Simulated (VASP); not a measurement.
**VASP 6.6.1 run: LaP**

INCAR

```
LWAVE = .FALSE.
SIGMA = 0.02
EDIFF = 1E-7
ALGO = Conjugate
GGA = PE
ENCUT = 520
NSW = 0
IBRION = -1
ISIF = 2
PREC = Accurate
NBANDS = 10
LCHARG = .FALSE.
LREAL = .FALSE.
ISMEAR = -1
NELM = 72
LASPH = .TRUE.
```

KPOINTS

```
KPOINTS created by Atomic Simulation Environment
0
Gamma
8 8 8
0 0 0
```

POSCAR

```
La P
 1.0000000000000000
     0.0000000000000000    2.9463207793000001    3.0697799269999999
     2.9463207793000001    0.0000000000000000    3.0697799269999999
     2.9463207793000001    2.9463207793000001    0.0000000000000000
 La  P
   1   1
Cartesian
  0.0000000000000000  0.0000000000000000  0.0000000000000000
  2.9463207792999997  2.9463207792999997  3.0697799269999999
```

The recommended PBE PAW datasets give the neutral cell 16 valence electrons.

Command

```
mpirun -np 1 vasp_std
```

Question: Predict the outcome of this run.

Answer: It converged. Results: gap between bands v and c on the k mesh -0.17 eV (bands overlap: a metal); least direct gap on the k mesh 0.00 eV; pressure 3.3 GPa. Band v is the last that the valence electrons fill when counted band by band, and c is the next.

OSZICAR

```
N       E                     dE             d eps       ncg     rms           ort
DAV:   1     0.142732449920E+03    0.14273E+03   -0.61753E+03   590   0.224E+03
DAV:   2     0.826211829389E+00   -0.14191E+03   -0.13996E+03   590   0.279E+02
DAV:   3    -0.127624379096E+02   -0.13589E+02   -0.13449E+02   590   0.126E+02
DAV:   4    -0.136773768622E+02   -0.91494E+00   -0.89987E+00   590   0.321E+01
DAV:   5    -0.137194045448E+02   -0.42028E-01   -0.41941E-01   590   0.616E+00
SDA:   6    -0.128170588211E+02    0.90235E+00   -0.41941E-01   590   0.246E+01   0.000E+00
CGA:   7    -0.131951114288E+02   -0.37805E+00   -0.37437E+00   590   0.887E+00  -0.259E-02
CGA:   8    -0.133194345332E+02   -0.12432E+00   -0.12458E+00   590   0.540E+00   0.293E-02
CGA:   9    -0.133503384001E+02   -0.30904E-01   -0.31484E-01   590   0.132E+00  -0.476E-02
CGA:  10    -0.133667999696E+02   -0.16462E-01   -0.16470E-01   590   0.879E-01   0.285E-03
...
CGA:  29    -0.134018038315E+02   -0.16585E-05   -0.16475E-05   590   0.337E-05   0.160E-06
CGA:  30    -0.134018051111E+02   -0.12796E-05   -0.12564E-05   590   0.233E-05   0.264E-06
CGA:  31    -0.134018059313E+02   -0.82021E-06   -0.80856E-06   590   0.111E-05   0.284E-06
CGA:  32    -0.134018063244E+02   -0.39313E-06   -0.38879E-06   590   0.665E-06   0.165E-06
CGA:  33    -0.134018066337E+02   -0.30930E-06   -0.29721E-06   590   0.536E-06   0.115E-06
CGA:  34    -0.134018068767E+02   -0.24301E-06   -0.23657E-06   590   0.328E-06   0.750E-07
CGA:  35    -0.134018070182E+02   -0.14151E-06   -0.13783E-06   590   0.236E-06   0.438E-07
CGA:  36    -0.134018071324E+02   -0.11422E-06   -0.10985E-06   590   0.183E-06   0.371E-07
CGA:  37    -0.134018072249E+02   -0.92496E-07   -0.91676E-07   590   0.141E-06   0.143E-07
   1 F= -.13401807E+02 E0= -.13401505E+02  d E =-.604559E-03
```

On sound settings PBE gives a gap of -0.17 eV on its mesh and a pressure of 3.3 GPa for the intended cell.

Run time: the VASP run behind this (2 atoms in its input) took 66 s on one MPI rank of Intel Xeon Platinum 8488C. The host was shared with other jobs, which can slow a run.
